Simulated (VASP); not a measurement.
Level of theory: PBEsol GGA, VASP's PBE PAW potentials (set 64) (plane waves; VASP).

VASP ran on this input.

### KPOINTS
```
k-points along high-symmetry lines
15
Line-mode
Reciprocal
  0.000000   0.000000   0.000000 ! GAMMA
 -0.500000  -0.500000   0.000000 ! X

 -0.500000  -0.500000   0.000000 ! X
 -0.375000  -0.375000   0.250000 ! U

 -0.375000   0.000000   0.375000 ! K
  0.000000   0.000000   0.000000 ! GAMMA

  0.000000   0.000000   0.000000 ! GAMMA
 -0.000000  -0.000000   0.500000 ! L

 -0.000000  -0.000000   0.500000 ! L
 -0.500000  -0.250000   0.250000 ! W

 -0.500000  -0.250000   0.250000 ! W
 -0.500000  -0.500000   0.000000 ! X
```

### POSCAR
```
TiTe
1
    0.0000000000     3.0776188902     3.0776188902
    3.0776188902     0.0000000000     3.0776188902
    3.0776188902     3.0776188902     0.0000000000
Ti Te
1 1
Direct
  0.0000000000   0.0000000000   0.0000000000
  0.2500000000   0.2500000000   0.2500000000
```

**INCAR**
```
SYSTEM = TiTe
PREC = Accurate
ENCUT = 400
EDIFF = 1E-7
NELM = 100
ALGO = Normal
LREAL = .FALSE.
LASPH = .TRUE.
ISMEAR = 0
SIGMA = 0.05
GGA = PS
LMAXMIX = 4
LWAVE = .FALSE.
LCHARG = .FALSE.
LORBIT = 11
ICHARG = 11
```

POTCAR, in this order: Ti_sv Te (PBE.64 set). Program: vasp_std. Read from the step before: CHGCAR.

The run wrote:

### OSZICAR
```
       N       E                     dE             d eps       ncg     rms          rms(c)
DAV:   1     0.115650172052E+03    0.11565E+03   -0.77933E+03  2356   0.112E+03
DAV:   2    -0.255933863163E+01   -0.11821E+03   -0.11541E+03  2535   0.302E+02
DAV:   3    -0.114378650836E+02   -0.88785E+01   -0.87006E+01  3884   0.829E+01
DAV:   4    -0.117030136625E+02   -0.26515E+00   -0.26418E+00  2680   0.132E+01
DAV:   5    -0.117180846453E+02   -0.15071E-01   -0.15063E-01  3600   0.264E+00
DAV:   6    -0.117182139535E+02   -0.12931E-03   -0.12930E-03  2680   0.251E-01
DAV:   7    -0.117182172397E+02   -0.32862E-05   -0.32858E-05  3635   0.343E-02
DAV:   8    -0.117182172735E+02   -0.33774E-07   -0.34955E-07  2565   0.364E-03
   1 F= -.11718217E+02 E0= -.11712489E+02  d E =-.114563E-01
```

File OUTCAR:
```
 val. band max:        6.0204375193   @ k =   0.0000   0.0000   0.2857

 cond. band min:       6.0248766689   @ k =  -0.3214   0.0000   0.3214



 k-point     1 :       0.0000    0.0000    0.0000
  band No.  band energies     occupation
      1     -51.3349      2.00000
      2     -27.7376      2.00000
      3     -27.7376      2.00000
      4     -27.7376      2.00000
      5      -6.6163      2.00000
      6       2.6571      2.00000
      7       2.6571      2.00000
      8       2.6571      2.00000
      9       6.0728      0.14496
     10       6.0728      0.14496
     11       7.6444      0.00000
     12       9.1957      0.00000
     13       9.1957      0.00000

 k-point     2 :      -0.0357   -0.0357    0.0000
  band No.  band energies     occupation
      1     -51.3348      2.00000
      2     -27.7378      2.00000
      3     -27.7376      2.00000
      4     -27.7376      2.00000
      5      -6.6061      2.00000
      6       2.6218      2.00000
      7       2.6579      2.00000
      8       2.6579      2.00000
      9       6.0579      0.30031
     10       6.0772      0.11371
     11       7.6873      0.00000
     12       9.1336      0.00000
     13       9.1397      0.00000

 k-point     3 :      -0.0714   -0.0714    0.0000
  band No.  band energies     occupation
      1     -51.3346      2.00000
      2     -27.7384      2.00000
      3     -27.7378      2.00000
      4     -27.7378      2.00000
      5      -6.5759      2.00000
      6       2.5213      2.00000
      7       2.6602      2.00000
      8       2.6602      2.00000
      9       6.0140      1.16227
     10       6.0901      0.05173
     11       7.8047      0.00000
     12       8.9673      0.00000
     13       8.9678      0.00000

 k-point     4 :      -0.1071   -0.1071    0.0000
  band No.  band energies     occupation
      1     -51.3345      2.00000
      2     -27.7395      2.00000
      3     -27.7382      2.00000
      4     -27.7382      2.00000
...
```

The density is held fixed in this step, so its total energy and stress have no physical meaning. Spin-orbit coupling is left out, though it shifts the bands of the heavy elements here. The run is also not spin-polarised, so a magnetic state, which Ti's open d shell may favour, was not tried. In this non-magnetic state the crystal is a metal: the "val. band max" and "cond. band min" lines only give the nearest levels below and above the Fermi level on this path, not a band gap.

The structure was generated: TiTe was put into the zinc blende type (F-43m), which need not be its known phase. It was relaxed first, which changed the volume by -28 %.
